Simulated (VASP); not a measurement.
Computed with PBEsol GGA, VASP's PBE PAW potentials (set 64) (plane waves; VASP).

The input files of a VASP run:

**POSCAR**
```
Gd2O3
3.728530
  1.0000000000   0.0000000000   0.0000000000
 -0.5000000000   0.8660254846   0.0000000000
  0.0000000000   0.0000000000   1.5808187141
Gd O
2 3
Direct
  0.6666670000   0.3333330000   0.7521200000
  0.3333330000   0.6666670000   0.2478800000
  0.0000000000   0.0000000000   0.0000000000
  0.6666670000   0.3333330000   0.3543100000
  0.3333330000   0.6666670000   0.6456900000
```

**INCAR**
```
NELM=100   ! most electronic steps
SIGMA=0.01   ! width (eV)
ENCUT=400   ! plane-wave cut-off (eV)
EDIFF=1E-6   ! SCF stop (eV)
ALGO=Normal   ! blocked Davidson
LORBIT=11
LCHARG=.False.
LWAVE=.False.
GGA=PS   ! PBEsol
ISPIN=2   ! spin-polarised
ISIF=2   ! forces and stress, cell fixed
LMAXMIX=6
PREC=Accurate
LASPH=.True.   ! aspherical one-centre terms
ISMEAR=-1   ! Fermi-Dirac
LREAL=.False.
SYSTEM=Gd2O3
```

File KPOINTS:
```
Automatic mesh
0
Gamma
6 6 3
0 0 0
```

POTCAR, in this order: Gd O (PBE.64 set). Program: vasp_std. The INCAR's line for the spin-polarised start is left out here; it sets a ferromagnetic order, with 7 μB on each Gd and 0 on O.

Problem. What will the output report for the number of irreducible k-points (NKPTS), largest plane-wave count, number of space-group operations, FFT grid (NGX, NGY, NGZ)?

Solution. 
number of irreducible k-points (NKPTS): 17
largest plane-wave count: 1304
number of space-group operations: 12
FFT grid (NGX, NGY, NGZ): 24 × 24 × 40

The structure comes from a computed database's Gd2O3 entry (P-3m1); how it stands against other phases isn't given here. The cell was not relaxed at this level. The run is one of a series of settings (KPOINTS 6×6×3 Γ-centred mesh against the base run), some of them coarse on purpose.
